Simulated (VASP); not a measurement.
Level of theory: PBE GGA, VASP's PBE PAW potentials (set 64) (plane waves; VASP 6.6.1).

The input files of a VASP run:

File KPOINTS:
```
Automatic mesh
0
gamma
  3 3 1
0 0 0
```

### INCAR
```
ALGO  =  Normal
DIPOL  =  0.5 0.5 0.5
EDIFF  =  1E-6
ENCUT  =  450
GGA  =  PE
IDIPOL  =  3
ISMEAR  =  0
LASPH  =  .TRUE.
LCHARG  =  .FALSE.
LDIPOL  =  .TRUE.
LMAXMIX  =  4
LORBIT  =  11
LREAL  =  Auto
LVHAR  =  .TRUE.
LWAVE  =  .FALSE.
NELM  =  100
NELMIN  =  4
PREC  =  Normal
SIGMA  =  0.05
SYMPREC  =  1E-4
SYSTEM  =  Sn in layer 4 of a Ge(100) film
```

File POSCAR:
```
Sn in layer 4 of a Ge(100) film
1.0
  8.1458700000   0.0000000000   0.0000000000
  0.0000000000   8.1458700000   0.0000000000
  0.0000000000   0.0000000000  31.3220000000
Ge Sn H
43 1 16
Cart
  0.0014327966   0.0062457342   8.4688796676
  2.0309214333   0.0075003017   9.8734535701
  2.0335585724   2.0379386335  11.3121164800
  0.0018404029   2.0367566890  12.7576405241
  0.0004835502   0.0006877403  14.2022851623
  2.0558921139   8.1264498525  15.6282750344
  2.1164559112   2.0364539119  17.0238694425
  0.0000099632   8.0584573663  20.0898231807
  2.0640151429   8.1223443397  21.4726377619
  2.0404012889   2.0366019166  22.8448016007
  0.0020834089   4.0681928964   8.4687924609
  2.0311474999   4.0687118820   9.8735778401
  2.0239728327   6.1107668167  11.2998601626
  0.0013705882   6.1088623270  12.7588418230
  0.0007283711   4.0728441573  14.2028413565
  2.0564935862   4.0924073202  15.6290701872
  2.0381843627   6.1097967316  17.1144316432
  0.0013814141   6.1097893653  18.5712443522
  0.0004526473   4.1609631576  20.0876942839
  2.0634997521   4.0961195210  21.4728642011
  2.0765980675   6.1093733362  22.9035848666
  4.0744420690   0.0013607154   8.4787966795
  6.1180493019   0.0071414150   9.8736437072
  6.1137448279   2.0373803743  11.3127867175
  4.0733067026   2.0369315165  12.7523232544
  4.0725855226   8.1221198908  14.1656658291
  6.0902131893   8.1266096419  15.6262851696
  6.0270384582   2.0351530686  17.0231591974
  4.0729879734   2.0367710901  18.5378741941
  4.0723665535   0.0007793651  19.9923373710
  6.0810496289   8.1211871350  21.4738188424
  6.1072149698   2.0355506595  22.8455278232
  4.0742504089   4.0728571304   8.4783201685
  6.1179411997   4.0676350273   9.8731271604
  6.1242339478   6.1097629401  11.2993473745
  4.0740596498   6.1099839742  12.7098408123
  4.0731214801   4.0993799666  14.1655405943
  6.0899695667   4.0924660560  15.6266781762
  6.1136008806   6.1099884821  17.1114160080
  4.0764810764   6.1087937127  18.5573288615
  4.0723929404   4.0720909779  19.9934897387
  6.0823538136   4.0963270794  21.4720420581
  6.0698439225   6.1087036202  22.9021527152
  8.1447225711   2.0349132191  18.5602460078
  0.0004103710   1.2319400467   7.5230382114
  8.1458326349   6.9176596621   7.5344902550
  3.2629290011   2.0366318120  23.7992714535
  0.8115065260   2.0365403949  23.7898544034
  8.1457934622   5.3025760826   7.5339470282
  0.0006447782   2.8423157100   7.5238963872
  3.2675189202   6.1107001135  23.8934393270
  0.8079850778   6.1097081037  23.7962176838
  4.0727105650   1.2287254412   7.5338023550
  4.0729189078   6.9177097608   7.5357001769
  7.3352865957   2.0367626558  23.7908219964
  4.8827459290   2.0363998876  23.7988410548
  4.0729702553   5.3025966273   7.5348062877
  4.0724948355   2.8457318020   7.5346500473
  7.3371328132   6.1087383965  23.7960533623
  4.8768462069   6.1102105597  23.8928341045
```

POTCAR, in this order: Ge Sn H (PBE.64 set). Program: vasp_std. Read from the step before: WAVECAR.

The run wrote:

**OSZICAR**
```
       N       E                     dE             d eps       ncg     rms          rms(c)
DAV:   1    -0.245521279998E+03   -0.24552E+03   -0.14955E-04  1860   0.130E-01    0.184E-02
DAV:   2    -0.245521175002E+03    0.10500E-03   -0.27278E-04  1812   0.191E-01    0.140E-02
DAV:   3    -0.245521124666E+03    0.50336E-04   -0.31494E-05  1476   0.686E-02    0.272E-03
DAV:   4    -0.245521125982E+03   -0.13163E-05   -0.16060E-05  1572   0.839E-03    0.253E-03
DAV:   5    -0.245521126041E+03   -0.58989E-07   -0.84034E-07  1036   0.201E-03
   1 F= -.24552113E+03 E0= -.24552113E+03  d E =-.178506E-07
```

OUTCAR:
```
------------------------ aborting loop because EDIFF is reached ----------------------------------------
  FORCE on cell =-STRESS in cart. coord.  units (eV):
  Direction    XX          YY          ZZ          XY          YZ          ZX
  --------------------------------------------------------------------------------------
  Total       14.2421780     14.6821850      0.8403861      0.0124549      0.0330327      0.0507098
  in kB       10.9789942     11.3181863      0.6478359      0.0096012      0.0254642      0.0390911
  external PRESSURE =       7.6483388 kB  Pullay stress =       0.0000000 kB
  volume of cell :     2078.38
      direct lattice vectors                 reciprocal lattice vectors
     8.145870000  0.000000000  0.000000000     0.122761596  0.000000000  0.000000000
     0.000000000  8.145870000  0.000000000     0.000000000  0.122761596  0.000000000
     0.000000000  0.000000000 31.322000000     0.000000000  0.000000000  0.031926441
 POSITION                                       TOTAL-FORCE (eV/Angst)
 -----------------------------------------------------------------------------------
      0.00143      0.00625      8.46888        -0.004962      0.012935     -0.016788
      2.03092      0.00750      9.87345         0.003824     -0.030613     -0.002591
      2.03356      2.03794     11.31212         0.022743      0.003748      0.009233
      0.00184      2.03676     12.75764        -0.029681     -0.003888     -0.006823
      0.00048      0.00069     14.20229        -0.001985     -0.010500     -0.012309
      2.05589      8.12645     15.62828        -0.002368      0.003053      0.005193
      2.11646      2.03645     17.02387         0.006878     -0.002221      0.031768
      0.00001      8.05846     20.08982        -0.009087      0.009685     -0.015622
      2.06402      8.12234     21.47264        -0.018272      0.013383      0.010344
      2.04040      2.03660     22.84480         0.003286     -0.002960     -0.005142
      0.00208      4.06819      8.46879        -0.010234     -0.004157     -0.011753
      2.03115      4.06871      9.87358         0.003624      0.024162      0.002816
      2.02397      6.11077     11.29986         0.011512      0.002208      0.002996
      0.00137      6.10886     12.75884         0.001648      0.004885     -0.023713
      0.00073      4.07284     14.20284        -0.007950     -0.000766     -0.005622
      2.05649      4.09241     15.62907        -0.011008      0.008374     -0.002568
      2.03818      6.10980     17.11443         0.017751      0.000440     -0.006343
      0.00138      6.10979     18.57124         0.001691      0.005134      0.011564
      0.00045      4.16096     20.08769        -0.005304     -0.036296     -0.013290
      2.06350      4.09612     21.47286        -0.018969      0.004369     -0.001957
      2.07660      6.10937     22.90358        -0.012947      0.001897      0.029124
      4.07444      0.00136      8.47880         0.002821      0.000015      0.010738
      6.11805      0.00714      9.87364         0.002743     -0.037252     -0.001525
      6.11374      2.03738     11.31279        -0.013549     -0.001460      0.011848
      4.07331      2.03693     12.75232         0.002371      0.000534     -0.027815
      4.07259      8.12212     14.16567        -0.003931     -0.013314      0.001817
      6.09021      8.12661     15.62629         0.004015      0.007850      0.008476
      6.02704      2.03515     17.02316        -0.001025      0.007143      0.014153
      4.07299      2.03677     18.53787        -0.011616      0.000831     -0.012879
      4.07237      0.00078     19.99234         0.021878     -0.031485      0.000252
      6.08105      8.12119     21.47382         0.019115      0.028300     -0.003774
      6.10721      2.03555     22.84553        -0.017466      0.009831     -0.001545
      4.07425      4.07286      8.47832         0.002754      0.013230      0.008520
      6.11794      4.06764      9.87313         0.006168      0.026339      0.003163
      6.12423      6.10976     11.29935        -0.004737      0.001630     -0.001676
      4.07406      6.10998     12.70984        -0.007891      0.004176      0.053067
      4.07312      4.09938     14.16554        -0.005363      0.001640      0.004102
      6.08997      4.09247     15.62668         0.011261     -0.009727      0.012738
      6.11360      6.10999     17.11142        -0.008675     -0.014816      0.005580
      4.07648      6.10879     18.55733         0.013927      0.004146     -0.021105
      4.07239      4.07209     19.99349         0.016027      0.037147     -0.023949
      6.08235      4.09633     21.47204         0.015539     -0.027147      0.006197
      6.06984      6.10870     22.90215        -0.021477     -0.005311      0.055416
      8.14472      2.03491     18.56025         0.001563      0.014308      0.008064
      0.00041      1.23194      7.52304        -0.000721      0.004122     -0.035038
      8.14583      6.91766      7.53449        -0.000119     -0.015746     -0.028366
      3.26293      2.03663     23.79927        -0.008134      0.001183      0.013424
      0.81151      2.03654     23.78985        -0.006728      0.000642      0.007519
      8.14579      5.30258      7.53395         0.000077      0.013809     -0.026827
      0.00064      2.84232      7.52390         0.000330     -0.008096     -0.039060
      3.26752      6.11070     23.89344        -0.024249     -0.000838      0.039695
      0.80799      6.10971     23.79622        -0.013751      0.000434      0.005457
      4.07271      1.22873      7.53380         0.000158      0.008758     -0.022721
      4.07292      6.91771      7.53570        -0.000365     -0.002392     -0.011607
      7.33529      2.03676     23.79082         0.009336     -0.000527      0.013052
      4.88275      2.03640     23.79884         0.017172      0.001059      0.008452
      4.07297      5.30260      7.53481        -0.000197     -0.001909     -0.008300
      4.07249      2.84573      7.53465        -0.000595     -0.019373     -0.031741
      7.33713      6.10874     23.79605         0.015778      0.000877      0.008075
      4.87685      6.11021     23.89283         0.047363     -0.001484      0.019609
 -----------------------------------------------------------------------------------
    total drift:                                0.082640     -0.034318     -0.366187
  FREE ENERGIE OF THE ION-ELECTRON SYSTEM (eV)
  ---------------------------------------------------
  free  energy   TOTEN  =      -245.5211260415 eV

  energy  without entropy=     -245.5211260236  energy(sigma->0) =     -245.52112603

 total charge

# of ion       s       p       d       tot
------------------------------------------
    1        1.102   1.375   0.082   2.558
    2        1.120   1.244   0.054   2.418
    3        1.127   1.218   0.055   2.400
    4        1.130   1.212   0.055   2.396
    5        1.132   1.206   0.054   2.392
    6        1.132   1.208   0.055   2.394
    7        1.132   1.236   0.053   2.421
    8        1.128   1.239   0.053   2.421
    9        1.120   1.240   0.054   2.414
   10        1.102   1.368   0.081   2.551
   11        1.102   1.375   0.082   2.558
   12        1.120   1.244   0.054   2.418
   13        1.127   1.219   0.055   2.401
   14        1.130   1.212   0.055   2.397
   15        1.132   1.206   0.054   2.392
   16        1.132   1.208   0.055   2.394
   17        1.132   1.201   0.053   2.387
   18        1.129   1.219   0.057   2.405
   19        1.128   1.239   0.053   2.420
   20        1.120   1.240   0.054   2.414
   21        1.102   1.371   0.082   2.555
   22        1.102   1.370   0.081   2.553
   23        1.120   1.244   0.054   2.417
   24        1.127   1.217   0.055   2.399
...
```
(Selected blocks of OUTCAR.)

This is a single-point run at fixed geometry: the electronic loop converged, but the atoms are not fully relaxed, with forces of up to 0.06 eV/Å left.

The cell is a thin slab with vacuum, built from Ge (diamond).
